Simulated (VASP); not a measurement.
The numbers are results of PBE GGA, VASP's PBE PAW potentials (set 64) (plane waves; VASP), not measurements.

The input files of a VASP run:

**INCAR**
```
! general
SYSTEM  =Yb
PREC    =Accurate
ENCUT   =400
LREAL   =.FALSE.   ! projection in real space or not
LASPH   =.TRUE.
KSPACING=0.4
KGAMMA  =.TRUE.

! electronic loop
EDIFF   =1E-6
NELM    =100
ALGO    =Normal   ! blocked Davidson
LMAXMIX =6   ! l cut-off of mixed one-centre charges

! smearing
ISMEAR  =1
SIGMA   =0.1   ! width (eV)

! functional
GGA     =PE   ! PBE

! ions
ISIF    =2   ! forces and stress, cell fixed

! output
LWAVE   =.FALSE.
LCHARG  =.FALSE.
```

File POSCAR:
```
Yb
1
    0.0000000000     2.7040520000     2.8140830000
    2.8162870000     0.0000000000     2.8140830000
    2.8162870000     2.7040520000     0.0000000000
Yb
1
Direct
  0.0000000000   0.0000000000   0.0000000000
```

POTCAR, in this order: Yb_2 (PBE.64 set). Program: vasp_std.

### Question
What will the output report for the number of irreducible k-points (NKPTS), number of bands (NBANDS), largest plane-wave count, number of space-group operations, FFT grid (NGX, NGY, NGZ)?

### Answer

```
Property                                      Result
--------------------------------------  ------------
number of irreducible k-points (NKPTS)            27
number of bands (NBANDS)                           8
largest plane-wave count                         791
number of space-group operations                   8
FFT grid (NGX, NGY, NGZ)                28 × 28 × 28
```

The crystal is fcc Yb with its cell strained to face-centred orthorhombic (Fmmm), which leaves 8 space-group operations. The cell was not relaxed at this level. The run is one of a series of settings (KGAMMA = .TRUE., KSPACING = 0.4, KPOINTS file removed against the base run), some of them coarse on purpose. The 4f electrons are frozen in the core of the lanthanide potential, so the filled 4f levels are missing from the bands.
